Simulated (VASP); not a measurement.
Method: PBE GGA, VASP's PBE PAW potentials (set 64) (plane waves; VASP).

Input for VASP

File KPOINTS:
```
Automatic mesh
0
G
  15 15 15
```

**INCAR**
```
ALGO  =  Normal
EDIFF  =  1E-6
ENCUT  =  400
GGA  =  PE
ISIF  =  2
ISMEAR  =  1
LASPH  =  .True.
LCHARG  =  .False.
LMAXMIX  =  4
LREAL  =  .False.
LWAVE  =  .False.
NELM  =  100
PREC  =  Accurate
SIGMA  =  0.1
SYSTEM  =  Rh
```

POSCAR:
```
Rh
1.0
  0.0000000000   1.9285270000   1.8847810000
  1.8717380000   0.0000000000   1.8847810000
  1.8717380000   1.9285270000   0.0000000000
Rh
1
Cartesian
  0.0000000000   0.0000000000   0.0000000000
```

POTCAR, in this order: Rh_pv (PBE.64 set). Program: vasp_std.

The run wrote:

File OSZICAR:
```
       N       E                     dE             d eps       ncg     rms          rms(c)
DAV:   1     0.953871654084E+02    0.95387E+02   -0.82397E+03 11404   0.121E+03
DAV:   2    -0.652020959459E+01   -0.10191E+03   -0.97607E+02 11651   0.345E+02
DAV:   3    -0.773175553173E+01   -0.12115E+01   -0.12073E+01 13088   0.431E+01
DAV:   4    -0.773894093803E+01   -0.71854E-02   -0.71848E-02 12313   0.340E+00
DAV:   5    -0.773905070623E+01   -0.10977E-03   -0.10977E-03 12911   0.392E-01    0.104E+01
DAV:   6    -0.726165987813E+01    0.47739E+00   -0.10906E+00 11801   0.156E+01    0.371E+00
DAV:   7    -0.724295386328E+01    0.18706E-01   -0.23763E-02 12779   0.201E+00    0.173E+00
DAV:   8    -0.723917271198E+01    0.37812E-02   -0.33785E-03 11762   0.923E-01    0.194E-01
DAV:   9    -0.723905678086E+01    0.11593E-03   -0.74815E-05 12980   0.136E-01    0.179E-02
DAV:  10    -0.723906063275E+01   -0.38519E-05   -0.28796E-06 11977   0.245E-02    0.224E-03
DAV:  11    -0.723906069553E+01   -0.62779E-07   -0.21639E-07  6550   0.685E-03
   1 F= -.72390607E+01 E0= -.72389913E+01  d E =-.208037E-03
```

**OUTCAR**
```
------------------------ aborting loop because EDIFF is reached ----------------------------------------
  FORCE on cell =-STRESS in cart. coord.  units (eV):
  Direction    XX          YY          ZZ          XY          YZ          ZX
  --------------------------------------------------------------------------------------
  Total        0.9194449      0.2391057      0.7716600      0.0000000      0.0000000      0.0000000
  in kB      108.2616396     28.1539227     90.8604535      0.0000000      0.0000000      0.0000000
  external PRESSURE =      75.7586719 kB  Pullay stress =       0.0000000 kB
  volume of cell :       13.61
      direct lattice vectors                 reciprocal lattice vectors
     0.000000000  1.928527000  1.884781000    -0.267131404  0.259265232  0.265282810
     1.871738000  0.000000000  1.884781000     0.267131404 -0.259265232  0.265282810
     1.871738000  1.928527000  0.000000000     0.267131404  0.259265232 -0.265282810
 POSITION                                       TOTAL-FORCE (eV/Angst)
 -----------------------------------------------------------------------------------
      0.00000      0.00000      0.00000         0.000000      0.000000      0.000000
 -----------------------------------------------------------------------------------
    total drift:                                0.000000     -0.000000      0.000000
  FREE ENERGIE OF THE ION-ELECTRON SYSTEM (eV)
  ---------------------------------------------------
  free  energy   TOTEN  =        -7.2390606955 eV

  energy  without entropy=       -7.2388526581  energy(sigma->0) =       -7.23899135
```
(Selected blocks of OUTCAR.)

The compound is Rh in the fcc structure. The cell was not relaxed at this level, and the lattice is strained from cubic to face-centred orthorhombic.
